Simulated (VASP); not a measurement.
**SiF3 (a cell with a defect): single point with PBE**

SiF3 (a cell with a defect):

```xyz
4
Lattice="-2.7113 2.7047 2.7273 2.7173 -2.7273 2.7559 2.7111 2.7270 -2.7499" Properties=species:S:1:pos:R:3 pbc="T T T"
Si    2.6959    2.7794    2.7513
F     0.9323    0.9922    0.8606
F     0.9236   -0.9166    4.5594
F     1.8455    1.7415   -1.8333
```

The cell was built by a generator and needn't be a form met in nature.

* Program: VASP 6.6.1
* Task: single point
* Functional: PBE
* Potentials or basis: VASP PAW PBE potentials, release 64 (Si, F)
* Cutoff: 520 eV
* k mesh: 4 × 4 × 4
* Occupations: gaussian, width 0.1 eV
* Spin: no spin polarisation

```json
{
 "Pressure": "0.2 GPa",
 "Largest force": "2.027 eV/Å",
 "Band gap on the k mesh": "none (metal or under the smearing width)"
}
```

Forces in eV/Å, atoms in the order of the input:
```
Si  -0.755 -1.406 -1.250
F    0.737  0.567  0.874
F   -0.284  0.438  0.353
F    0.302  0.401  0.022
```

Stress tensor (GPa, compression positive):
```
 0.46  1.61  2.39
 1.61 -0.62  0.61
 2.39  0.61  0.83
```

Levels at points of the mesh, in eV from the Fermi level:
| k point | band 10 | band 11 | band 12 | band 13 | band 14 | band 15 |
| --- | --- | --- | --- | --- | --- | --- |
| (0.00, 0.00, 0.00) | -5.10 | -4.88 | -4.68 | -0.81 | 5.93 | 7.13 |
| (0.50, 0.00, 0.00) | -5.20 | -4.79 | -4.42 | 0.05 | 5.22 | 6.52 |
| (0.00, 0.50, 0.00) | -5.23 | -4.76 | -4.65 | 0.01 | 5.28 | 7.18 |
| (0.50, 0.50, 0.00) | -5.18 | -4.90 | -4.49 | 0.08 | 5.33 | 6.77 |
| (0.00, 0.00, 0.50) | -5.18 | -4.82 | -4.45 | -0.02 | 5.39 | 6.41 |
| (0.50, 0.00, 0.50) | -5.10 | -4.89 | -4.36 | 0.02 | 5.09 | 6.78 |
| (0.00, 0.50, 0.50) | -5.15 | -4.92 | -4.53 | -0.02 | 5.20 | 7.34 |
| (0.50, 0.50, 0.50) | -5.11 | -4.89 | -4.27 | 0.44 | 5.63 | 6.12 |

It took 36 s on 1 thread of Intel(R) Xeon(R) Platinum 8259CL CPU @ 2.50GHz (Skylake/Cascade Lake) (shared host), peak memory 0.21 GiB.

Caveat: the k mesh is coarse (spacing up to 0.41 Å⁻¹), so the values aren't converged; an odd number of electrons without spin polarisation forces a metal; a magnetic or distorted state may lie lower.
